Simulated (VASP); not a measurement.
Input:

```
HgTe
1.0
    0.00000     2.99698     2.99698
    2.99698     0.00000     2.99698
    2.99698     2.99698     0.00000
Hg Te
1 1
Cartesian
  0.00000   0.00000   0.00000
  1.49849   1.49849   1.49849
```

Computed with PBEsol GGA, VASP's PBE PAW potentials (set 64) (plane waves; VASP). Numerical set-up: 500 eV cut-off, 11×11×11 Γ-centred mesh, first-order Methfessel-Paxton smearing of 0.10 eV, potentials Hg Te.

Energy and stress use the plane-wave basis of the starting cell.

Task: The ions, cell shape and volume at an external pressure of 30.0 GPa are relaxed. Which structure does the run end with?

Result: 
```
HgTe
1.0
    0.00000     2.93163     2.93163
    2.93163     0.00000     2.93163
    2.93163     2.93163     0.00000
Hg Te
1 1
Direct
  0.00000   0.00000   0.00000
  0.25000   0.25000   0.25000
```
Space group F-43m (216), at a tolerance of 0.03 Å.

Task: How do energy and volume change from the first to the last step?

Result: The energy (σ→0) changes by +266.6 meV/atom and the volume by -6.4 %, in 5 ionic steps.

The compound is HgTe in the zinc blende structure. This run relaxes it under an external pressure of 30 GPa, from a cell already compressed to about 20 GPa. Zinc blende is hypothetical at such pressures: real HgTe transforms to denser phases well below them. Symmetry was kept, so distortions that lower it aren't found.
